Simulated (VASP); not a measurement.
# RbTl3 (Fm-3m) in VASP: single point with PBEsol+D3(BJ)

Aim: the single point of RbTl3 with PBEsol+D3(BJ).

All numbers are computed with VASP 6.6.1; they aren't measurements. Logs are shortened: lines on timing, memory, paths and dates and some standing lists are left out, and cuts for length are marked.

## 1. The cell of the first run

It takes space group Fm-3m (No. 225, cubic). The conventional cell has a = 8.240 Å, b = 8.240 Å, c = 8.240 Å, α = 90.00°, β = 90.00°, γ = 90.00°. Within 4.7 Å of Rb (site symmetry m-3m) lie 14 Tl at 3.57 to 4.12 Å. Within 4.7 Å of Tl (site symmetry m-3m) lie 8 Tl at 3.57 Å and 6 Rb at 4.12 Å. Within 4.7 Å of Tl (site symmetry -43m) lie 4 Rb at 3.57 Å and 10 Tl at 3.57 to 4.12 Å.

## 2. Single point, PBEsol+D3(BJ)

The input, INCAR:

```
SYSTEM = RbTl3
PREC     = Accurate       ! precision mode
ENCUT    = 500            ! plane-wave cutoff, eV
EDIFF    = 1E-6           ! SCF threshold, eV
ISMEAR   = -1             ! smearing method
SIGMA    = 0.1            ! smearing width, eV
LREAL    = .FALSE.        ! projectors in reciprocal space
LASPH    = .TRUE.         ! aspherical terms in the spheres
NELM     = 120            ! most SCF steps
ALGO     = Normal         ! electronic algorithm
ISIF     = 2              ! what is computed and relaxed
LWAVE    = .FALSE.        ! write WAVECAR
LCHARG   = .FALSE.        ! write CHGCAR
GGA      = PS             ! functional
IVDW     = 12             ! dispersion correction
NBANDS   = 32             ! bands
GGA_COMPAT= .FALSE.
```

The input, KPOINTS:

```
regular mesh
0
G
  5 5 5
  0 0 0
```

The input, POSCAR:

```
RbTl3
1.0
    0.0000000000      4.1200000000      4.1200000000
    4.1200000000      0.0000000000      4.1200000000
    4.1200000000      4.1200000000      0.0000000000
Rb Tl
1 3
Direct
    0.0000000000      0.0000000000      0.0000000000
    0.5000000000      0.5000000000      0.5000000000
    0.2500000000      0.2500000000      0.2500000000
    0.7500000000      0.7500000000      0.7500000000
```

Potentials or basis: VASP PAW PBE potentials, release 64 (Rb_sv, Tl_d).

Started as:

```console
cat potpaw_PBE.64/Rb_sv/POTCAR potpaw_PBE.64/Tl_d/POTCAR > POTCAR
mpirun -np 1 vasp_std > vasp.out
```

OUTCAR:

```text
SYSTEM = RbTl3
   PREC = Accurate
   ENCUT = 500
   EDIFF = 1E-6
   ISMEAR = -1
   LREAL = .FALSE.
   LASPH = .TRUE.
   NELM = 120
   ISIF = 2
   GGA = PS
   IVDW = 12
 IVDW          = 12

 ion  position               nearest neighbor table
   1  0.000  0.000  0.000-   4 3.57   4 3.57   4 3.57   3 3.57   3 3.57   3 3.57   4 3.57   3 3.57
                             2 4.12   2 4.12   2 4.12   2 4.12   2 4.12   2 4.12
   2  0.500  0.500  0.500-   3 3.57   3 3.57   3 3.57   4 3.57   4 3.57   4 3.57   4 3.57   3 3.57
                             1 4.12   1 4.12   1 4.12   1 4.12   1 4.12   1 4.12
   3  0.250  0.250  0.250-   1 3.57   1 3.57   1 3.57   2 3.57   2 3.57   2 3.57   2 3.57   1 3.57
                             4 4.12   4 4.12   4 4.12   4 4.12   4 4.12   4 4.12
   4  0.750  0.750  0.750-   2 3.57   2 3.57   2 3.57   1 3.57   1 3.57   1 3.57   2 3.57   1 3.57
                             3 4.12   3 4.12   3 4.12   3 4.12   3 4.12   3 4.12

  LATTYP: Found a face centered cubic cell.
 ALAT       =     8.2400000000

  Lattice vectors:

 A1 = (   0.0000000000,   4.1200000000,   4.1200000000)
 A2 = (   4.1200000000,   0.0000000000,   4.1200000000)
 A3 = (   4.1200000000,   4.1200000000,   0.0000000000)

Analysis of symmetry for initial positions (statically):
=====================================================================
 Subroutine PRICEL returns:
 Original cell was already a primitive cell.

 Routine SETGRP: Setting up the symmetry group for a
 face centered cubic supercell.

 Subroutine GETGRP returns: Found 48 space group operations
 (whereof 48 operations were pure point group operations)
 out of a pool of 48 trial point group operations.

The static configuration has the point symmetry O_h .

Analysis of symmetry for dynamics (positions and initial velocities):
=====================================================================
 Subroutine PRICEL returns:
 Original cell was already a primitive cell.

 Routine SETGRP: Setting up the symmetry group for a
 face centered cubic supercell.

 Subroutine GETGRP returns: Found 48 space group operations
 (whereof 48 operations were pure point group operations)
 out of a pool of 48 trial point group operations.

The dynamic configuration has the point symmetry O_h .

 Subroutine INISYM returns: Found 48 space group operations
 (whereof 48 operations are pure point group operations),
 and found     1 'primitive' translations

----------------------------------------------------------------------------------------

                                     Primitive cell
[... 80 lines left out ...]
   EDIFF  = 0.1E-05   stopping-criterion for ELM
   LREAL  =      F    real-space projection
   EDIFFG = 0.1E-04   stopping-criterion for IOM
   NSW    =      0    number of steps for IOM
   IBRION =     -1    ionic relax: 0-MD 1-quasi-New 2-CG
   NFREE  =      0    steps in history (QN), initial steepest desc. (CG)
   ISIF   =      2    stress and relaxation
   ISYM   =      2    0-nonsym 1-usesym 2-fastsym
   POTIM  = 0.5000    time-step for ionic-motion
   TEBEG  =    0.0;   TEEND  =   0.0 temperature during run
   PSTRESS=    0.0 pullay stress
   NELECT =      48.0000    total number of electrons
   NUPDOWN=      -1.0000    fix difference up-down
   EMIN   =  10.00;   EMAX   =-10.00  energy-range for DOS
   EFERMI =   0.00;   METHOD = LEGACY
   ISMEAR =    -1;   SIGMA  =   0.10  broadening in eV -4-tet -1-fermi 0-gaus
   EFERMI_NEDOS =   21; number of points for ismear=-14 and -15
   IALGO  =     38    algorithm
   IMIX   =      4    mixing-type and parameters
     AMIX     =   0.40;   BMIX     =  1.00
     AMIX_MAG =   1.60;   BMIX_MAG =  1.00
  volume/ion in A,a.u.               =      34.97       235.97
  Fermi-wavevector in a.u.,A,eV,Ry     =   1.146167  2.165942 17.873968  1.313700
  Thomas-Fermi vector in A             =   2.282853
   LORBIT       =      0    0 simple, 1 ext, 2 COOP (PROOUT), +10 PAW based schemes
   GGA     = PS    functional components
   LHFCALC =     F    Hartree Fock is set to
   AEXX    =    0.0000 exact exchange contribution
   IVDW    =    12    specifies the selected vdW correction
   LEPSILON=     F    determine dielectric tensor
   LRPA    =     F    only Hartree local field effects (RPA)
 non-spin polarized calculation
  energy-cutoff  :      500.00
  volume of cell :      139.87
 maximum number of plane-waves:      3571
   NGX = 21   NGY = 21   NGZ = 21

 number of electron      48.0000017 magnetization

 Free energy of the ion-electron system (eV)
  ---------------------------------------------------
  ext. energy  EPLUGINS =         0.00000000
  ---------------------------------------------------
  free energy    TOTEN  =        -8.93060198 eV

  energy without entropy =       -8.85956887  energy(sigma->0) =       -8.89508542

 E-fermi :   3.9620     XC(G=0):  -9.1654

 val. band max:        3.9174984955   @ k =   0.2000   0.0000   0.0000
 cond. band min:       4.0829588760   @ k =  -0.2000   0.2000   0.0000
 fundamental gap:      0.1654603805
 Fermi energy:         3.9619951871

 k-point     1 :       0.0000    0.0000    0.0000
  band No.  band energies     occupation
      1     -23.4929      2.00000
      2      -7.9807      2.00000
      3      -7.9807      2.00000
      4      -7.9807      2.00000
      5      -7.6341      2.00000
      6      -7.6341      2.00000
[... 339 lines left out ...]
     31       9.6639      0.00000
     32       9.6888      0.00000

------------------------ aborting loop because EDIFF is reached ----------------------------------------

 Edisp (eV)   -1.24230

 E8    (eV) :    -0.9368

  FORCE on cell =-STRESS in cart. coord.  units (eV):
  Direction    XX          YY          ZZ          XY          YZ          ZX
  --------------------------------------------------------------------------------------
  -------------------------------------------------------------------------------------
  Total      -3.06794    -3.06794    -3.06794     0.00000     0.00000     0.00000
  in kB     -35.14279   -35.14279   -35.14279     0.00000     0.00000     0.00000
  external pressure =      -35.14 kB  Pullay stress =        0.00 kB

 VOLUME and BASIS-vectors are now :
 -----------------------------------------------------------------------------
  energy-cutoff  :      500.00
  volume of cell :      139.87
      direct lattice vectors                 reciprocal lattice vectors
     0.000000000  4.120000000  4.120000000    -0.121359223  0.121359223  0.121359223
     4.120000000  0.000000000  4.120000000     0.121359223 -0.121359223  0.121359223
     4.120000000  4.120000000  0.000000000     0.121359223  0.121359223 -0.121359223

 POSITION                                       TOTAL-FORCE (eV/Angst)
 -----------------------------------------------------------------------------------
      0.00000      0.00000      0.00000         0.000000     -0.000000      0.000000
      4.12000      4.12000      4.12000         0.000000     -0.000000      0.000000
      2.06000      2.06000      2.06000         0.000000     -0.000000      0.000000
      6.18000      6.18000      6.18000        -0.000000      0.000000     -0.000000
 -----------------------------------------------------------------------------------
    total drift:                               -0.000000     -0.000000      0.000000

  FREE ENERGIE OF THE ION-ELECTRON SYSTEM (eV)
  ---------------------------------------------------
  free  energy   TOTEN  =       -10.1729036498 eV

  energy  without entropy=      -10.1018705349  energy(sigma->0) =      -10.13738709
```

stdout:

```text
POSCAR found type information on POSCAR RbTl
 POSCAR found :  2 types and       4 ions
 scaLAPACK will be used
 -----------------------------------------------------------------------------
|                                                                             |
|                                                                             |
|     You enforced a specific xc type in the INCAR file but a different       |
|     I HOPE YOU KNOW WHAT YOU ARE DOING!                                     |
|                                                                             |
 -----------------------------------------------------------------------------

 LDA part: xc-table for (Slater+PW92), standard interpolation
 POSCAR, INCAR and KPOINTS ok, starting setup
 FFT: planning ... GRIDC
 FFT: planning ... GRID_SOFT
 FFT: planning ... GRID
 WAVECAR not read
 entering main loop
```

Run time: 1.7 min. Hardware: 1 thread of Intel Xeon 8259CL, shared host; peak memory 0.27 GiB.

Results:

```
Free energy                : -10.1729 eV
Pressure                   : -3.5 GPa
Band gap on the k mesh     : zero (filled and empty bands touch)
Dispersion energy per atom : -0.311 eV
```

Levels at points of the mesh, in eV from the Fermi level:
| k point | band 22 | band 23 | band 24 | band 25 | band 26 | band 27 |
| --- | --- | --- | --- | --- | --- | --- |
| (0.00, 0.00, 0.00) | -3.44 | -0.05 | -0.05 | -0.05 | 0.97 | 0.97 |

Caveat: three body term missing; the cell stands under tension; the PAW data sets were made with another functional, which shifts forces and pressure a little; spin-orbit coupling is left out, which moves the levels of the heavy elements.

The gap in the log of VASP goes by the Fermi energy; the results here count the filled bands.